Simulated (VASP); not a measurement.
Input for VASP

File POSCAR:
```
Cu
1
    0.0000000000     1.8411000000     1.8411000000
    1.8411000000     0.0000000000     1.8411000000
    1.8411000000     1.8411000000     0.0000000000
Cu
1
Direct
  0.0000000000   0.0000000000   0.0000000000
```

INCAR:
```
SYSTEM = Cu
PREC = Accurate
ENCUT = 400
EDIFF = 1E-6
NELM = 100
ALGO = Normal
LREAL = .FALSE.
LASPH = .TRUE.
ISMEAR = 1
SIGMA = 0.1
LMAXMIX = 4
LWAVE = .FALSE.
LCHARG = .FALSE.
ISIF = 2
METAGGA = R2SCAN
LEPSILON = .TRUE.
```

File KPOINTS:
```
Automatic mesh
0
Gamma
13 13 13
0 0 0
```

POTCAR, in this order: Cu (PBE.64 set). Program: vasp_std.

The resulting files:

standard output:
```
 POSCAR found type information on POSCAR Cu
 POSCAR found :  1 types and       1 ions
 Reading from existing POTCAR
 Reading from existing POTCAR

 -----------------------------------------------------------------------------
|                                                                             |
|               ----> ADVICE to this user running VASP <----                  |
|                                                                             |
|     You enforced a specific xc type in the INCAR file but a different       |
|     type was found in the POTCAR file.                                      |
|     I HOPE YOU KNOW WHAT YOU ARE DOING!                                     |
|                                                                             |
 -----------------------------------------------------------------------------

 LDA part: xc-table for (None), standard interpolation
 POSCAR, INCAR and KPOINTS ok, starting setup
 WAVECAR not read
 entering main loop
       N       E                     dE             d eps       ncg     rms          rms(c)
DAV:   1     0.255500398374E+02    0.25550E+02   -0.49855E+03  1536   0.170E+03
DAV:   2    -0.129386675421E+02   -0.38489E+02   -0.36546E+02  1513   0.191E+02
DAV:   3    -0.133724865606E+02   -0.43382E+00   -0.43296E+00  1809   0.295E+01
DAV:   4    -0.133760965268E+02   -0.36100E-02   -0.36096E-02  1864   0.241E+00
DAV:   5    -0.133761521997E+02   -0.55673E-04   -0.55673E-04  1795   0.240E-01    0.776E+00
DAV:   6    -0.114531564968E+02    0.19230E+01   -0.25243E+01  1589   0.119E+02    0.544E+00
DAV:   7    -0.107773370353E+02    0.67582E+00   -0.41587E+00  1604   0.453E+01    0.443E-01
DAV:   8    -0.108073676836E+02   -0.30031E-01   -0.20960E-01  1726   0.110E+01    0.909E-01
DAV:   9    -0.107904602846E+02    0.16907E-01   -0.12035E-01  1680   0.768E+00    0.301E-02
DAV:  10    -0.107910985940E+02   -0.63831E-03   -0.52147E-04  1651   0.312E-01    0.146E-02
DAV:  11    -0.107911332863E+02   -0.34692E-04   -0.14052E-04  2183   0.258E-01    0.368E-02
DAV:  12    -0.107911228725E+02    0.10414E-04   -0.15877E-04  1695   0.280E-01    0.234E-03
DAV:  13    -0.107911248166E+02   -0.19442E-05   -0.97200E-07  1609   0.198E-02    0.354E-03
DAV:  14    -0.107911243481E+02    0.46851E-06   -0.65233E-07   852   0.173E-02
   1 F= -.10791124E+02 E0= -.10791095E+02  d E =-.890850E-04

 -----------------------------------------------------------------------------
|                                                                             |
|     EEEEEEE  RRRRRR   RRRRRR   OOOOOOO  RRRRRR      ###     ###     ###     |
|     E        R     R  R     R  O     O  R     R     ###     ###     ###     |
|     E        R     R  R     R  O     O  R     R     ###     ###     ###     |
|     EEEEE    RRRRRR   RRRRRR   O     O  RRRRRR       #       #       #      |
|     E        R   R    R   R    O     O  R   R                               |
|     E        R    R   R    R   O     O  R    R      ###     ###     ###     |
|     EEEEEEE  R     R  R     R  OOOOOOO  R     R     ###     ###     ###     |
|                                                                             |
|     You have switched on METAGGA and linear-response routines. This         |
|     combination is currently not supported. If you have selected            |
|     LEPSILON=.TRUE., you can try using LCALCEPS=.TRUE. instead. In all      |
|     other cases, VASP will stop. SOOO sorry...                              |
|                                                                             |
|       ---->  I REFUSE TO CONTINUE WITH THIS SICK JOB ... BYE!!! <----       |
|                                                                             |
 -----------------------------------------------------------------------------
```

### Question
Read the log: what went wrong, and how is it fixed?

### Answer
The cause: LEPSILON was set with a meta-GGA. VASP stops with an error: You have switched on METAGGA and linear-response routines. This combination is currently not supported. If you have selected LEPSILON=.TRUE., you can try using LCALCEPS=.TRUE. instead. In all other cases, VASP will stop. SOOO sorry... ----> I REFUSE TO CONTINUE WITH THIS SICK JOB ... BYE!!! <---- To mend it, drop LEPSILON: Cu is a metal, and both LEPSILON and the finite fields of LCALCEPS are meant for systems with a gap. For an insulator, use a GGA with LEPSILON, or LCALCEPS with the meta-GGA. The plain static run on this cell (PBE GGA, plane waves, VASP's PBE PAW potentials (set 64)) converges, and its OSZICAR ends with
```
   1 F= -.37217343E+01 E0= -.37217209E+01  d E =-.401480E-04
```

The compound is Cu in the fcc structure. The cell was not relaxed at this level.
